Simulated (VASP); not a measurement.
Crystal: Al2GaP3.

```xyz
6
Lattice="2.4805 -5.3330 0.0000 2.4805 5.3330 0.0000 0.0000 0.0000 3.8931" Properties=species:S:1:pos:R:3 pbc="T T T"
Al    2.4805    1.7012    1.9466
Al    2.4805   -1.7012    1.9466
Ga    0.0000    0.0000    0.0000
P     2.4805    0.0000    0.0000
P     2.4805    3.8067    1.9466
P     2.4805   -3.8067    1.9466
```

The cell was built by a generator and needn't be a form met in nature.

```yaml
Program: VASP 6.6.1
Task: relaxation of cell and atoms
Functional: PBE
Potentials_or_basis: VASP PAW PBE potentials, release 64 (Al, Ga_d, P)
Cutoff: 520 eV
k_mesh: 3 × 3 × 4
Occupations: gaussian, width 0.15 eV
Spin: no spin polarisation
```

At the start: pressure 11.5 GPa; volume 17.17 Å³/atom.

Where does the relaxation end?

Over 13 steps the energy falls by 169.1 meV/atom and the volume is 18.60 Å³/atom (+8.3 %); space group Cmmm (No. 65, to 0.05 Å).

The path:
```
step  energy change (eV)  largest force (eV/Å)  pressure (GPa)  volume (Å³)
   1              0.0000                3.6796           11.51       103.00
   2             -0.5030                1.0393           -5.77       122.23
   3             -0.8221                0.6091           -0.77       112.92
   4             -0.8226                0.6347           -0.53       112.70
   5             -0.8226                0.6607           -0.06       112.50
   6             -0.9246                0.5178           -0.80       112.86
   7             -0.9735                0.2980           -0.91       113.23
   8             -1.0057                0.1688            0.07       111.40
   9             -1.0087                0.0984            1.20       110.49
  10             -1.0088                0.1226            0.61       110.77
  11             -1.0088                0.1133            0.61       110.69
  12             -1.0145                0.0316           -0.64       111.81
  13             -1.0147                0.0523            0.01       111.57
```

Final structure:
```yaml
crystal:
  lattice:
    - [2.60833, -5.52957, 0.00000]
    - [2.60833, 5.52957, 0.00000]
    - [0.00000, 0.00000, 3.86792]
  atoms:
    - { symbol: Al, position: [0.36000, 0.64000, 0.50000] }
    - { symbol: Al, position: [0.64000, 0.36000, 0.50000] }
    - { symbol: Ga, position: [0.00000, 0.00000, 0.00000] }
    - { symbol: P, position: [0.50000, 0.50000, 0.00000] }
    - { symbol: P, position: [0.14562, 0.85438, 0.50000] }
    - { symbol: P, position: [0.85438, 0.14562, 0.50000] }
```

Caveat: the k mesh is coarse (spacing up to 0.47 Å⁻¹), so the values aren't converged; the relaxation stopped at a loose force limit of 0.08 eV/Å, so its end isn't a converged minimum.

Timing: the PBE cell relaxation behind this (6 atoms in its input) took 2 min of wall time on one MPI rank of Intel Xeon Platinum 8259CL (Skylake/Cascade Lake). Launch command: `mpirun -np 1 vasp_std > vasp.out`. The host was shared, so the time is rough.
